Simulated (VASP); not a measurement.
```
NiSi
1.0
    5.21918     0.00000     0.00000
    0.00000     3.37145     0.00000
    0.00000     0.00000     5.65388
Si Ni
4 4
Cartesian
  4.28541   2.52859   3.29237
  0.93376   0.84286   2.36151
  3.54335   0.84286   0.46543
  1.67583   2.52859   5.18846
  2.65108   0.84286   3.89281
  2.56810   2.52859   1.76107
  5.17768   2.52859   1.06587
  0.04149   0.84286   4.58801
```

Calculation: PBE GGA, VASP's PBE PAW potentials (set 64) (plane waves; VASP). Run with 300 eV cut-off, 5×8×5 Γ-centred mesh, Gaussian smearing of 0.20 eV, potentials Si Ni.

At this cut-off the stress carries a Pulay error, which pulls relaxed volumes low.

Task: The ions, cell shape and volume are relaxed. Predict the relaxed structure.

Result: 
```
NiSi
1.0
    5.13169     0.00000     0.00000
    0.00000     3.39443     0.00000
    0.00000     0.00000     5.60709
Si Ni
4 4
Cartesian
  4.21312   2.54582   3.28368
  0.91857   0.84861   2.32341
  3.48442   0.84861   0.48014
  1.64727   2.54582   5.12695
  2.61049   0.84861   3.86171
  2.52120   2.54582   1.74537
  5.08705   2.54582   1.05817
  0.04464   0.84861   4.54892
```
Space group Pnma (62), at a tolerance of 0.03 Å.

Task: How does the energy change from the first to the last step?

Result: The energy (σ→0) changes by -4.1 meV/atom, in 21 ionic steps.

The structure comes from a computed database's SiNi entry. This run relaxes it. Symmetry was kept, so distortions that lower it aren't found. The run is one of a series of settings (EDIFFG = -0.01, IBRION = 2, ISIF = 3, NSW = 50 against the base run), some of them coarse on purpose. The run is not spin-polarised, so no magnetic state was tried.
